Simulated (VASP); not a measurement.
**SiSO: single point with PBE+D3(BJ)**

SiSO, a slab with vacuum:

```
CELL_PARAMETERS angstrom
2.99220 0.00000 0.00000
-1.49610 2.59132 0.00000
0.00000 0.00000 32.00000
ATOMIC_POSITIONS crystal
Si 0.00000 0.00000 0.50521
O 0.33333 0.66667 0.53255
S 0.66667 0.33333 0.46225
```

The cell was built by a generator and needn't be a form met in nature.

- Program: VASP 6.6.1
- Task: single point
- Functional: PBE
- Dispersion: D3(BJ)
- Potentials or basis: VASP PAW PBE potentials, release 64 (Si, O, S)
- Cutoff: 520 eV
- k mesh: 12 × 12 × 1
- Occupations: gaussian, width 0.02 eV
- Spin: no spin polarisation
- Dipole correction: yes
- Further INCAR settings: ALGO = Normal; EDIFF = 1e-06; NBANDS = 15

| Quantity | Value |
| --- | --- |
| Largest force | 0.050 eV/Å |
| Band gap on the k mesh | 1.25 eV, direct |
| Dispersion energy per atom | -0.195 eV |

Forces on the atoms (eV/Å):
```
Si   0.000  0.000 -0.050
O    0.000  0.000  0.013
S    0.000  0.000  0.037
```

Levels at points of the mesh, in eV from the valence-band top:
| k point | band 4 | band 5 | band 6 | band 7 | band 8 | band 9 | band 10 | band 11 | band 12 | band 13 |
| --- | --- | --- | --- | --- | --- | --- | --- | --- | --- | --- |
| (0.00, 0.00, 0.00) | -4.60 | -4.60 | -2.95 | 0.00 | 0.00 | 1.25 | 4.78 | 5.31 | 5.45 | 5.76 |
| (0.50, 0.00, 0.00) | -7.71 | -5.75 | -4.13 | -2.63 | -1.64 | 1.44 | 5.15 | 5.60 | 7.62 | 8.08 |

It took 42 s on 1 thread of Intel(R) Xeon(R) 6975P-C (Granite Rapids) (shared host), peak memory 0.4 GiB.

PBE gaps usually lie below the measured ones, often by a third to a half.
